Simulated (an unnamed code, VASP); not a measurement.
# Cross-check of EuO (rocksalt prototype) between VASP and the unnamed code

Aim: how closely do two programs agree when they are given the same cell, functional and k mesh? The start cell is built, not measured: As first built, before any earlier steps moved the atoms or strained the cell (in the runner's words): rocksalt prototype, lattice guessed from radii. The two relaxations start from unlike cells of this crystal (the structure described is the unnamed code's start), so only their ends are compared.

Method: plane waves, with VASP 6.6.1 beside it; PBEsol, DFT+U, in the unnamed code.

### Step 1. The starting structure

Symmetry: Fm-3m, No. 225, cubic system. The conventional cell has a = 5.140 Å, b = 5.140 Å, c = 5.140 Å, α = 90.00°, β = 90.00°, γ = 90.00°. Nearest to Eu lie 6 O at 2.57 Å. Nearest to O lie 6 Eu at 2.57 Å. As first built, before any earlier steps moved the atoms or strained the cell (in the runner's words): rocksalt prototype, lattice guessed from radii. Farther neighbours and most contacts between anions are not listed.

Structure file:

```cif
data_structure
_symmetry_space_group_name_H-M 'Fm-3m'
_symmetry_Int_Tables_number 225
_cell_length_a 5.1400
_cell_length_b 5.1400
_cell_length_c 5.1400
_cell_angle_alpha 90.000
_cell_angle_beta 90.000
_cell_angle_gamma 90.000
_cell_volume 135.80
loop_
_atom_site_label
_atom_site_type_symbol
_atom_site_symmetry_multiplicity
_atom_site_Wyckoff_symbol
_atom_site_fract_x
_atom_site_fract_y
_atom_site_fract_z
_atom_site_occupancy
Eu1 Eu 4 a 0.00000 0.00000 0.00000 1
O1 O 4 b 0.50000 0.00000 0.00000 1
```

### Step 2. The unnamed code: relaxation of cell and atoms, PBEsol, DFT+U

The unnamed code runs on its default PAW (the set named soft_2) files.

The relaxed volume is the usual yardstick between codes: in a stiff, nearly cubic crystal its relative difference is about their pressure difference at one cell divided by the bulk modulus.

input.yaml

```yaml
crystal:
  lattice:
    - [0.0, 2.57, 2.57]
    - [2.57, 0.0, 2.57]
    - [2.57, 2.57, 0.0]
  atoms:
    - { symbol: Eu, position: [0.0, 0.0, 0.0], spin: 7.0 }
    - { symbol: O, position: [0.5, 0.5, 0.5] }
magnetization:
  spin_polarized: true
kpoints:
  mp_grid: { grid: [8, 8, 8] }
hamiltonian:
  xc: pbesol
  hubbard:
    sites: [{ species: Eu, l: f, u_eff: 7.2 }]
    projectors: ortho-atomic
scf:
  occupations: { method: fermi_dirac, width: 0.05 }
output: {}
relax:
  cell: {}
  max_steps: 40
```

On the command line:

```sh
$ dft run input.yaml --threads 4 --pin off --max-ram 8192MiB --backend cpu --events-out ev --progress --plain --runs-dir out
```

Numbers of over 12 decimals in the logs are rounded to 6 here.

What it wrote:

```text
Engine: dft, aarch64-unknown-linux-gnu
Pseudopotentials: kind: paw
Pseudopotential: Eu, paw, valence charge 17, recommended cutoff 420 eV (normal), Eu.paw
Pseudopotential: O, paw, valence charge 6, recommended cutoff 420 eV (normal), O.paw
Functional definition: PBEsol
  exchange = pbesol_x
  correlation = pbesol_c
Crystal: 2 atoms, lattice volume = 33.949 Å³
Basis set: ecut = 420 eV, 645 PW (Γ), exchange–correlation on 50×50×50 points (8 copies of the dense FFT grid, shifted against one another)
Bands: 19, of which v1, the nominal top of the filled ones, is band 12 counted from 1 (11 counted from 0)
Symmetry: 48 space group operations
Space group: Fm-3m (ITA 225), of the structure as read, at distance tolerance 3.2e-5 Å
Magnetic group: BNS 225.116 (UNI 1618), of the structure as read, at distance tolerance 3.2e-5 Å
k-points: 29 of 512
Non-local potential: Eu, projectors of the file, l = 0: 3, l = 1: 2, l = 2: 2, l = 3: 3
Non-local potential: O, projectors of the file, l = 0: 2, l = 1: 2, l = 2: 1
PAW form: soft (Blöchl's): semilocal exchange-correlation on the pseudo side does not see the compensation charge
PAW frozen core: Eu, regenerated for the run's functional, and the local potential with it (the file was generated under x = pbe(κ = 0.804, μ = 0.219515), c = pbe(β = 0.066725))
PAW frozen core: O, regenerated for the run's functional, and the local potential with it (the file was generated under x = pbe(κ = 0.804, μ = 0.219515), c = pbe(β = 0.066725))
PAW one-centre angular grid: Eu, 590 points (default); XC on 64 Gauss nodes
PAW one-centre angular grid: O, 110 points (default); XC on 64 Gauss nodes
Initial density: superposition of atomic densities (chi_scale 0.1, normalization cell)
Starting moments: Σ|m| = 7 μB on 1 of 2 sites
Initial wavefunctions: pseudopotential atomic-orbital guess
Functional: x = pbesol(κ = 0.804, μ = 0.123457), c = pbesol(β = 0.046)
SCF iter   1: F=—  HF=-9226.912549 eV  |F-HF|=—  |Δ(HF+E_count)|=         —  Δρ=3.52e-1 (↑3.52e-1 ↓2.73e-1)  dr2=6.41e0  dr2_m=2.95e1  M=7.000 μB ∫|m|=7.218 μB  β_m=1.00  ethr=3.10e-3  ⟨swp⟩=5.7  Hψ=4548  notcnv=0
preconditioner: auto → none  [insulator: Δε(μ)=2.063 eV  Ē_g=15.239 eV  σ=0.050 eV  W_gap=1.00  n_scr=14 (ndim 8)  ℏωp=29.2 eV  f_vac=0.000  D(μ)=0.00/eV (n_scr^D=0)  ε∞_Penn≈4.7]
SCF iter   2: F=—  HF=-9219.058667 eV  |F-HF|=—  |Δ(HF+E_count)|=    7.85e0  Δρ=5.15e-2 (↑5.15e-2 ↓3.13e-2)  dr2=3.93e-1  dr2_m=3.90e-1  M=7.000 μB ∫|m|=7.229 μB  β_m=1.00  ethr=3.10e-3  ⟨swp⟩=3.2  Hψ=3185  notcnv=0  defer=63
SCF iter   3: F=—  HF=-9222.146618 eV  |F-HF|=—  |Δ(HF+E_count)|=    3.09e0  Δρ=1.80e-2 (↑1.80e-2 ↓1.11e-2)  dr2=1.47e-1  dr2_m=1.54e-2  M=7.000 μB ∫|m|=7.209 μB  β_m=1.00  ethr=1.71e-3  ⟨swp⟩=3.4  Hψ=2577  notcnv=0  defer=73
SCF iter   4: F=—  HF=-9224.892218 eV  |F-HF|=—  |Δ(HF+E_count)|=    2.75e0  Δρ=7.55e-3 (↑7.55e-3 ↓6.03e-3)  dr2=9.60e-3  dr2_m=9.30e-3  M=7.000 μB ∫|m|=7.208 μB  β_m=0.30  ethr=6.37e-4  ⟨swp⟩=3.2  Hψ=2651  notcnv=0  defer=81
Mixer restart at iter 4: flushing history
spin-set hold released at iteration 4 (site moments contracting): the magnetisation degrees of freedom join the quasi-Newton model from the next iteration; the mixer history was flushed
SCF iter   5: F=—  HF=-9226.636311 eV  |F-HF|=—  |Δ(HF+E_count)|=    1.74e0  Δρ=8.10e-3 (↑4.52e-3 ↓8.10e-3)  dr2=1.32e-2  dr2_m=8.38e-3  M=7.000 μB ∫|m|=7.203 μB  β_m=0.65  ethr=4.17e-5  ⟨swp⟩=2.6  Hψ=2471  notcnv=0  defer=85
SCF iter   6: F=—  HF=-9227.975116 eV  |F-HF|=—  |Δ(HF+E_count)|=    1.34e0  Δρ=2.52e-2 (↑2.52e-2 ↓2.93e-3)  dr2=1.99e-1  dr2_m=4.33e-2  M=7.000 μB ∫|m|=7.194 μB  β_m=0.48  ethr=4.17e-5  ⟨swp⟩=4.8  Hψ=3835  notcnv=0  defer=94
SCF iter   7: F=—  HF=-9227.901749 eV  |F-HF|=—  |Δ(HF+E_count)|=   7.34e-2  Δρ=3.34e-3 (↑3.34e-3 ↓2.26e-3)  dr2=9.18e-4  dr2_m=2.24e-3  M=7.000 μB ∫|m|=7.198 μB  β_m=0.59  ethr=4.17e-5  ⟨swp⟩=3.9  Hψ=2827  notcnv=0  defer=93
SCF iter   8: F=—  HF=-9227.904965 eV  |F-HF|=—  |Δ(HF+E_count)|=   3.22e-3  Δρ=2.06e-3 (↑2.06e-3 ↓1.65e-3)  dr2=2.82e-3  dr2_m=3.97e-4  M=7.000 μB ∫|m|=7.197 μB  β_m=0.49  ethr=3.99e-6  ⟨swp⟩=2.4  Hψ=2111  notcnv=0  defer=92
SCF iter   9: F=—  HF=-9227.904490 eV  |F-HF|=—  |Δ(HF+E_count)|=   4.75e-4  Δρ=6.39e-4 (↑6.39e-4 ↓6.38e-4)  dr2=1.17e-4  dr2_m=9.95e-5  M=7.000 μB ∫|m|=7.199 μB  β_m=0.50  ethr=3.99e-6  ⟨swp⟩=2.3  Hψ=1775  notcnv=0  defer=92
[...]
SCF 7 converged in 5 iterations: F = -9227.909464 eV  dr2 = 3.15e-12
relax step   7: F+E_penalty+E_count = -9227.90946364 eV  Δ(F+E_penalty+E_count) = -1.552e-9 eV  max|allowed force component| = 5.930e-29 eV/Å  Δτ_max = 0.0000 Å  P = -0.003 GPa  Ω = 33.204 Å³  stress off target by 3.07e-3 GPa  SCF on the basis re-selected at this cell (its energy is not comparable with the rows above)  (5 SCF iters)
[...]
E_vpaw       = -263.996973  (= ΣTr[D̂ρ^β])
  E_aug_tail   = 0.002430  (compensation charges beyond the density's cutoff)
  E_ewald      = -2416.434565
  E_core_change = 0.622119  (= ΣΔE_core)
  E_smearing   = -0.000196  (= −TS)
  E_closure    = 0.000000  (closes the sum)
  Σ components = -9227.909464   (vs F -9227.909464, Δ=0.00e0)
--- Forces (eV/Å), atoms counted from 1 ---
  atom   1  Eu    -0.00000000     0.00000000     0.00000000
  atom   2  O      0.00000000    -0.00000000     0.00000000
  max |Σ_I F_I| component: 1.09e-28 eV/Å
--- Stress (GPa, compression-positive) ---
       -0.003073      -0.000000      -0.000000
       -0.000000      -0.003073      -0.000000
       -0.000000      -0.000000      -0.003073
  P = ⅓ Tr σ = -0.0031 GPa (-0.031 kbar)
Occupation matrices written to <dir>
--- The result so far, ahead of a search for a lower minimum behind the relaxation; the run's own can be another ---
--- Relaxed structure (5 steps of the walk, 4 accepted, 2 SCFs on fresh bases) ---
  F+E_penalty+E_count = -9227.90946364 eV   max|allowed force component| = 5.930e-29 eV/Å   (the final SCF, on the basis selected at the relaxed cell)
  cell:  # Å, volume = 33.2036 Å³
    - [0, 2.551046, 2.551046]
    - [2.551046, 0, 2.551046]
    - [2.551046, 2.551046, 0]
  atoms:
    - { symbol: Eu, position: [0, 0, 0] }
    - { symbol: O, position: [0.500000, 0.500000, 0.500000] }
--- Search for a lower minimum behind the relaxation: the rows below count on from the relaxation's ---
[...]
preconditioner: auto → none  [insulator: Δε(μ)=1.908 eV  Ē_g=15.302 eV  σ=0.050 eV  W_gap=1.00  n_scr=14 (ndim 8)  ℏωp=29.5 eV  f_vac=0.000  D(μ)=0.00/eV (n_scr^D=0)  ε∞_Penn≈4.7]
[...]
SCF iter   4: F=—  HF=-9224.922693 eV  |F-HF|=—  |Δ(HF+E_count)|=    2.73e0  Δρ=7.78e-3 (↑7.78e-3 ↓5.88e-3)  dr2=8.39e-3  dr2_m=1.00e-2  M=7.000 μB ∫|m|=7.211 μB  β_m=0.30  ethr=6.12e-4  ⟨swp⟩=3.2  Hψ=2621  notcnv=0  defer=75
Mixer restart at iter 4: flushing history
spin-set hold released at iteration 4 (site moments contracting): the magnetisation degrees of freedom join the quasi-Newton model from the next iteration; the mixer history was flushed
SCF iter   5: F=—  HF=-9226.641994 eV  |F-HF|=—  |Δ(HF+E_count)|=    1.72e0  Δρ=8.12e-3 (↑4.34e-3 ↓8.12e-3)  dr2=1.28e-2  dr2_m=8.14e-3  M=7.000 μB ∫|m|=7.205 μB  β_m=0.65  ethr=3.65e-5  ⟨swp⟩=2.6  Hψ=2503  notcnv=0  defer=80
SCF iter   6: F=—  HF=-9227.996699 eV  |F-HF|=—  |Δ(HF+E_count)|=    1.35e0  Δρ=2.86e-2 (↑2.86e-2 ↓2.72e-3)  dr2=2.52e-1  dr2_m=5.48e-2  M=7.000 μB ∫|m|=7.195 μB  β_m=0.47  ethr=3.65e-5  ⟨swp⟩=4.6  Hψ=3862  notcnv=0  defer=97
SCF iter   7: F=—  HF=-9227.906696 eV  |F-HF|=—  |Δ(HF+E_count)|=   9.00e-2  Δρ=3.58e-3 (↑3.58e-3 ↓2.44e-3)  dr2=1.32e-3  dr2_m=2.47e-3  M=7.000 μB ∫|m|=7.201 μB  β_m=0.57  ethr=3.65e-5  ⟨swp⟩=4.1  Hψ=3044  notcnv=0  defer=96
SCF iter   8: F=—  HF=-9227.910088 eV  |F-HF|=—  |Δ(HF+E_count)|=   3.39e-3  Δρ=2.37e-3 (↑2.37e-3 ↓1.92e-3)  dr2=3.83e-3  dr2_m=4.82e-4  M=7.000 μB ∫|m|=7.199 μB  β_m=0.47  ethr=5.74e-6  ⟨swp⟩=2.3  Hψ=2128  notcnv=0  defer=93
SCF iter   9: F=—  HF=-9227.909424 eV  |F-HF|=—  |Δ(HF+E_count)|=   6.63e-4  Δρ=6.83e-4 (↑6.83e-4 ↓6.45e-4)  dr2=5.73e-5  dr2_m=1.20e-4  M=7.000 μB ∫|m|=7.201 μB  β_m=0.54  ethr=5.74e-6  ⟨swp⟩=2.3  Hψ=1772  notcnv=0  defer=93
SCF iter  10: F=—  HF=-9227.909463 eV  |F-HF|=—  |Δ(HF+E_count)|=   3.83e-5  Δρ=9.56e-5 (↑5.19e-5 ↓9.56e-5)  dr2=1.19e-6  dr2_m=1.50e-6  M=7.000 μB ∫|m|=7.202 μB  β_m=0.77  ethr=2.49e-7  ⟨swp⟩=2.2  Hψ=1749  notcnv=0  defer=92
SCF iter  11: F=—  HF=-9227.909464 eV  |F-HF|=—  |Δ(HF+E_count)|=   1.01e-6  Δρ=2.53e-5 (↑2.53e-5 ↓1.48e-5)  dr2=3.48e-7  dr2_m=3.73e-8  M=7.000 μB ∫|m|=7.202 μB  β_m=0.76  ethr=5.16e-9  ⟨swp⟩=2.0  Hψ=1667  notcnv=0  defer=92
SCF iter  12: F=-9227.909464 eV  HF=-9227.909464 eV  |F-HF|=3.08e-9  |Δ(HF+E_count)|=   6.69e-8  Δρ=9.61e-6 (↑9.61e-6 ↓5.71e-6)  dr2=1.58e-8  dr2_m=1.37e-8  M=7.000 μB ∫|m|=7.202 μB  ethr=4.35e-10  ⟨swp⟩=1.9  Hψ=3062  notcnv=0
SCF 1 converged in 12 iterations: F = -9227.909464 eV  dr2 = 1.58e-8
SCF converged after 5 iterations
Magnetization: 7.0000 μB (15.0000 up, 8.0000 down)
Absolute magnetization: 7.2024 μB (∫|ρ↑−ρ↓|, with the PAW one-centre terms)
Spin contamination: 0.0138 ħ² per cell (⟨S²⟩ above its minimum at these occupations)
Per-site moments (μB) at R_I (Å): [(6.756664, 1.052307), (-0.087857, 1.052307)]
Free energy (F): -9227.909464 eV
Harris-Foulkes:  -9227.909464 eV  (|F-HF|=1.82e-12)
Internal energy: -9227.909268 eV  (E = F + TS)
E sigma→0 (E₀):  -9227.909366 eV
Entropy (-TS):   -0.000196 eV (-0.098 meV/atom)
Fermi energy:    12.905272 eV
--- Per-component energies (eV) ---
  E_band       = 57.358588
  E_kinetic    = 527.048521
  E_local      = -1940.536489  (includes V_loc(G=0)·N_el)
  E_nonlocal   = 531.199466
  E_hartree    = 762.607757
  E_xc         = -249.688942
  E_vxc        = -297.125260  (∫ρ·V_xc dr)
  E_hubbard    = 0.294031  (on-site DFT+U / exact-exchange correction)
  E_vhub       = -24.448556  (the Hubbard potential's part of the band-sum identity)
  E_paw        = -6443.023594  (= ΣΔE_a)
  E_vpaw       = -263.996973  (= ΣTr[D̂ρ^β])
  E_aug_tail   = 0.002430  (compensation charges beyond the density's cutoff)
  E_ewald      = -2416.434565
  E_core_change = 0.622119  (= ΣΔE_core)
  E_smearing   = -0.000196  (= −TS)
  E_closure    = 0.000000  (closes the sum)
  Σ components = -9227.909464   (vs F -9227.909464, Δ=0.00e0)
--- Forces (eV/Å), atoms counted from 1 ---
  atom   1  Eu    -0.00000000     0.00000000     0.00000000
  atom   2  O      0.00000000    -0.00000000     0.00000000
  max |Σ_I F_I| component: 1.09e-28 eV/Å
--- Stress (GPa, compression-positive) ---
       -0.003073      -0.000000      -0.000000
       -0.000000      -0.003073      -0.000000
       -0.000000      -0.000000      -0.003073
  P = ⅓ Tr σ = -0.0031 GPa (-0.031 kbar)
--- Relaxed structure (5 steps of the walk, 4 accepted, 2 SCFs on fresh bases) ---
  F+E_penalty+E_count = -9227.90946364 eV   max|allowed force component| = 5.930e-29 eV/Å   (the final SCF, on the basis selected at the relaxed cell)
  cell:  # Å, volume = 33.2036 Å³
    - [0, 2.551046, 2.551046]
    - [2.551046, 0, 2.551046]
    - [2.551046, 2.551046, 0]
  atoms:
    - { symbol: Eu, position: [0, 0, 0] }
    - { symbol: O, position: [0.500000, 0.500000, 0.500000] }
```

Run time: 6 s. Hardware: 4 threads of Arm Neoverse V2, shared host; peak memory 0.38 GiB.

Reading the cycles: dr2 is the Hartree energy of the density residual (eV), the measure of convergence; HF is the Harris–Foulkes estimate of the energy, which meets the free energy F at convergence.

[end of part 1 of 2]

[Lines on the potential files, build, host, timing and source positions are cut from VASP's logs without a mark.]

[Logs are printed without paths, hosts, clocks, repeated set-up lines and the standing remarks that a program may print on its own settings, such as how far it seeks lower states.]

[Hosts, paths, dates, database ids (printed as entryN), source tags and the programs' standing remarks are cut or masked in the printed files.]

[VASP runs that did not converge can be left out without a line of their own.]
